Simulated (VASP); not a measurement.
Data:

```
Hf
1.0
    1.59276    -2.75873     0.00000
    1.59276     2.75873     0.00000
    0.00000     0.00000     5.03484
Hf
2
Cartesian
  1.59276   0.91958   1.25871
  1.59276  -0.91958   3.77613
```

Level of theory: optB88-vdW, VASP's PBE PAW potentials (set 64) (plane waves; VASP). Numerical set-up: 520 eV cut-off, 15×15×8 Γ-centred mesh, tetrahedra with Blöchl corrections, potentials Hf_pv.

Unless said otherwise, spin-orbit coupling is left out, though it shifts the bands of the heavy elements here.

Problem. Tabulate the total density of states (states/eV per cell) against energy (eV; zero at the Fermi level), for the occupied states only.

Solution. 
```
E (eV) | DOS (states/eV)
    -9.91 |  0.00
    -9.70 |  0.00
    -9.48 |  0.00
    -9.26 |  0.00
    -9.04 |  0.00
    -8.82 |  0.00
    -8.50 |  0.00
    -8.28 |  0.00
    -8.06 |  0.00
    -7.84 |  0.00
    -7.62 |  0.00
    -7.41 |  0.00
    -7.19 |  0.06
    -6.97 | # 0.10
    -6.75 | # 0.13
    -6.54 | # 0.16
    -6.32 | # 0.18
    -6.10 | ## 0.21
    -5.77 | ## 0.25
    -5.55 | ## 0.28
    -5.34 | ### 0.32
    -5.12 | ### 0.36
    -4.90 | ### 0.40
    -4.68 | #### 0.45
    -4.46 | #### 0.51
    -4.25 | ##### 0.60
    -4.03 | ###### 0.73
    -3.81 | ######## 0.97
    -3.59 | ############ 1.52
    -3.38 | ############ 1.44
    -3.05 | ########### 1.36
    -2.83 | ############ 1.43
    -2.61 | ############## 1.73
    -2.39 | ############## 1.76
    -2.18 | ############### 1.81
    -1.96 | ############# 1.62
    -1.74 | ########### 1.34
    -1.52 | ############### 1.79
    -1.30 | #################### 2.39
    -1.09 | ####################### 2.87
    -0.87 | ############################## 3.67
    -0.65 | #################### 2.44
    -0.32 | ####### 0.89
    -0.11 | ########### 1.32
```
Within 2 eV below the Fermi level the largest weight inside VASP's projection spheres is Hf d, then Hf p.

The compound is Hf in the hcp structure. It was relaxed first.
